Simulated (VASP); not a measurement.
Output of a VASP run:

OSZICAR:
```
       N       E                     dE             d eps       ncg     rms          rms(c)
DAV:   1     0.579444385057E+02    0.57944E+02   -0.88851E+03   704   0.135E+03
DAV:   2    -0.184312023382E+02   -0.76376E+02   -0.69586E+02   888   0.260E+02
DAV:   3    -0.218010659017E+02   -0.33699E+01   -0.33470E+01   900   0.488E+01
DAV:   4    -0.219181425613E+02   -0.11708E+00   -0.11704E+00   900   0.900E+00
DAV:   5    -0.219204687683E+02   -0.23262E-02   -0.23261E-02   896   0.104E+00    0.317E+01
DAV:   6    -0.184037856743E+02    0.35167E+01   -0.17960E+01   812   0.309E+01    0.327E+01
DAV:   7    -0.182432952003E+02    0.16049E+00   -0.13180E+00   868   0.876E+00    0.242E+01
DAV:   8    -0.182350064848E+02    0.82887E-02   -0.27406E-01   848   0.497E+00    0.883E+00
DAV:   9    -0.182232536162E+02    0.11753E-01   -0.43204E-02   832   0.180E+00    0.699E-01
DAV:  10    -0.182234029507E+02   -0.14933E-03   -0.73351E-04   888   0.277E-01    0.615E-01
DAV:  11    -0.182236122470E+02   -0.20930E-03   -0.83466E-04   788   0.321E-01    0.104E-01
DAV:  12    -0.182236017644E+02    0.10483E-04   -0.79385E-05   832   0.809E-02    0.121E-01
DAV:  13    -0.182236012400E+02    0.52445E-06   -0.27259E-06   768   0.169E-02
   1 F= -.18700265E+02 E0= -.18700257E+02  d E =-.187003E+02
       N       E                     dE             d eps       ncg     rms          rms(c)
DAV:   1    -0.182304646208E+02   -0.68629E-02   -0.34214E-01   960   0.505E+00    0.135E+00
DAV:   2    -0.182171330742E+02    0.13332E-01   -0.26220E-02   844   0.143E+00    0.552E-01
DAV:   3    -0.182143342718E+02    0.27988E-02   -0.15897E-02  1060   0.849E-01    0.605E-01
DAV:   4    -0.182144547837E+02   -0.12051E-03   -0.10640E-03   940   0.246E-01    0.405E-01
DAV:   5    -0.182149514084E+02   -0.49662E-03   -0.65161E-04  1116   0.147E-01    0.393E-02
DAV:   6    -0.182149610766E+02   -0.96682E-05   -0.66313E-05  1044   0.629E-02    0.398E-02
DAV:   7    -0.182149742910E+02   -0.13214E-04   -0.12352E-05   984   0.336E-02    0.215E-03
DAV:   8    -0.182149741034E+02    0.18758E-06   -0.71987E-07   508   0.676E-03
   2 F= -.18700033E+02 E0= -.18700017E+02  d E =0.231405E-03
       N       E                     dE             d eps       ncg     rms          rms(c)
DAV:   1    -0.182248605516E+02   -0.98863E-02   -0.10043E-01   956   0.274E+00    0.733E-01
DAV:   2    -0.182209543878E+02    0.39062E-02   -0.79204E-03   852   0.788E-01    0.306E-01
DAV:   3    -0.182201411512E+02    0.81324E-03   -0.49308E-03  1064   0.464E-01    0.331E-01
DAV:   4    -0.182201822989E+02   -0.41148E-04   -0.27908E-04   920   0.127E-01    0.223E-01
DAV:   5    -0.182203186310E+02   -0.13633E-03   -0.19584E-04  1116   0.819E-02    0.221E-02
DAV:   6    -0.182203216255E+02   -0.29946E-05   -0.20814E-05  1048   0.352E-02    0.226E-02
DAV:   7    -0.182203226540E+02   -0.10284E-05   -0.36157E-06   868   0.192E-02    0.159E-03
DAV:   8    -0.182203227989E+02   -0.14489E-06   -0.28671E-07   368   0.439E-03
   3 F= -.18700804E+02 E0= -.18700794E+02  d E =-.539958E-03
```

### OUTCAR
```
------------------------ aborting loop because EDIFF is reached ----------------------------------------
 Edisp (eV)   -0.48048
  FORCE on cell =-STRESS in cart. coord.  units (eV):
  Direction    XX          YY          ZZ          XY          YZ          ZX
  --------------------------------------------------------------------------------------
  Total      -0.00038    -0.00038    -0.00038    -0.00000    -0.00000    -0.00000
  in kB      -0.02126    -0.02126    -0.02126    -0.00000    -0.00000    -0.00000
  external pressure =       -0.02 kB  Pullay stress =        0.00 kB
  volume of cell :       28.88
      direct lattice vectors                 reciprocal lattice vectors
     0.000000000  2.435106939  2.435106939    -0.205329791  0.205329791  0.205329791
     2.435106939  0.000000000  2.435106939     0.205329791 -0.205329791  0.205329791
     2.435106939  2.435106939 -0.000000000     0.205329791  0.205329791 -0.205329791
 POSITION                                       TOTAL-FORCE (eV/Angst)
 -----------------------------------------------------------------------------------
      0.00000      0.00000      0.00000         0.000000      0.000000      0.000000
      2.43511      2.43511      2.43511        -0.000000     -0.000000     -0.000000
 -----------------------------------------------------------------------------------
    total drift:                                0.000000      0.000000      0.000000
  FREE ENERGIE OF THE ION-ELECTRON SYSTEM (eV)
  ---------------------------------------------------
  free  energy   TOTEN  =       -18.7008044725 eV

  energy  without entropy=      -18.7007826605  energy(sigma->0) =      -18.70079357

 reached required accuracy - stopping structural energy minimisation
```
(Selected blocks of OUTCAR.)

**POSCAR**
```
YN
1
    0.0000000000     2.4400000000     2.4400000000
    2.4400000000     0.0000000000     2.4400000000
    2.4400000000     2.4400000000     0.0000000000
Y N
1 1
Direct
  0.0000000000   0.0000000000   0.0000000000
  0.5000000000   0.5000000000   0.5000000000
```

### Question
Write an INCAR and KPOINTS that could have produced this output.

### Answer
One answer among several that fit: the input of the run itself, PBE GGA with D3 dispersion (zero damping), plane waves, VASP's PBE PAW potentials (set 64).

### KPOINTS
```
Regular mesh
0
Gamma
8 8 8
```

### INCAR
```
ALGO = Normal
EDIFF = 1E-6
EDIFFG = -0.01
ENCUT = 520
GGA = PE
IBRION = 2
ISIF = 3
ISMEAR = 0
IVDW = 11
LASPH = .TRUE.
LCHARG = .FALSE.
LMAXMIX = 4
LREAL = .FALSE.
LWAVE = .FALSE.
NELM = 100
NSW = 60
PREC = Accurate
SIGMA = 0.05
SYSTEM = YN
```

POTCAR, in this order: Y_sv N (PBE.64 set). Program: vasp_std.

The compound is YN in the rock salt structure. This run relaxes it. Symmetry was kept, so distortions that lower it aren't found.
